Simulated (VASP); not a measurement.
Given:

```
Ir3Nb
1.0
    3.88220     0.00000     0.00000
    0.00000     3.88220     0.00000
    0.00000     0.00000     3.92102
Nb Ir
1 3
Direct
  0.00000   0.00000   0.00000
  0.50000   0.50000   0.00000
  0.00000   0.50000   0.50000
  0.50000   0.00000   0.50000
```

Calculation: PBEsol GGA, VASP's PBE PAW potentials (set 64) (plane waves; VASP). Numerical set-up: 480 eV cut-off, 8×8×8 Γ-centred mesh, first-order Methfessel-Paxton smearing of 0.10 eV, potentials Nb_sv Ir.

**Question.** Give the stress tensor in GPa (positive for a compressed cell).

**Answer.** 
```
-2.20   0.00   0.00
 0.00  -2.20   0.00
 0.00   0.00  -5.53
```
The pressure is its mean diagonal, -3.31 GPa.

The structure comes from a computed database's NbIr3 entry (Pm-3m); how it stands against other phases isn't given here. This cell was strained or had an atom moved on purpose.
